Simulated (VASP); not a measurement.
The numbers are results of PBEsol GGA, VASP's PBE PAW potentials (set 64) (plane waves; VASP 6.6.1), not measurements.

VASP ran on this input.

### POSCAR
```
Sn
1.0
  0.0000000000   3.0961395451   3.0961395451
  3.0961395451   0.0000000000   3.0961395451
  3.0961395451   3.0961395451   0.0000000000
Sn
2
Cart
  0.0000000000   0.0000000000   0.0000000000
  1.5480697725   1.5480697725   1.5480697725
```

**KPOINTS**
```
Automatic mesh
0
Gamma
7 7 7
0 0 0
```

### INCAR
```
! general
SYSTEM =Sn
PREC   =Accurate
ENCUT  =500
LREAL  =.False.
LASPH  =.True.

! electronic loop
EDIFF  =1E-6
NELM   =100
ALGO   =Normal
LMAXMIX=4

! smearing
ISMEAR =0
SIGMA  =0.05

! functional
GGA    =PS

! ions
IBRION =2
NSW    =40
ISIF   =3
EDIFFG =-0.02
PSTRESS=200

! output
LWAVE  =.False.
LCHARG =.False.
```

POTCAR, in this order: Sn_d (PBE.64 set). Program: vasp_std.

Energy and stress use the plane-wave basis of the starting cell.

Question: Predict the energy per atom (σ→0), volume per atom.

Answer: 
```
Item                            Value
---------------------  --------------
energy per atom (σ→0)  -3.841 eV/atom
volume per atom         27.03 Å³/atom
```

OSZICAR:
```
...
       N       E                     dE             d eps       ncg     rms          rms(c)
DAV:   1    -0.768749343280E+01    0.22597E-01   -0.11837E-01   810   0.644E+00    0.407E-01
DAV:   2    -0.768293960123E+01    0.45538E-02   -0.79227E-03   916   0.172E+00    0.179E-01
DAV:   3    -0.768189944983E+01    0.10402E-02   -0.29970E-03   934   0.100E+00    0.294E-02
DAV:   4    -0.768185412643E+01    0.45323E-04   -0.16620E-04   878   0.175E-01    0.625E-03
DAV:   5    -0.768185268939E+01    0.14370E-05   -0.58171E-06   914   0.363E-02    0.279E-03
DAV:   6    -0.768185288387E+01   -0.19448E-06   -0.70333E-07   372   0.967E-03
   4 F= -.93409583E+00 E0= -.93403805E+00  d E =-.180713E+00
```

The compound is Sn in the diamond structure, grey tin, stable below 13 °C at ambient pressure. This run relaxes it under an external pressure of 20 GPa, where real tin takes denser metallic structures, so the compressed cell is hypothetical. Symmetry was kept, so distortions that lower it aren't found.
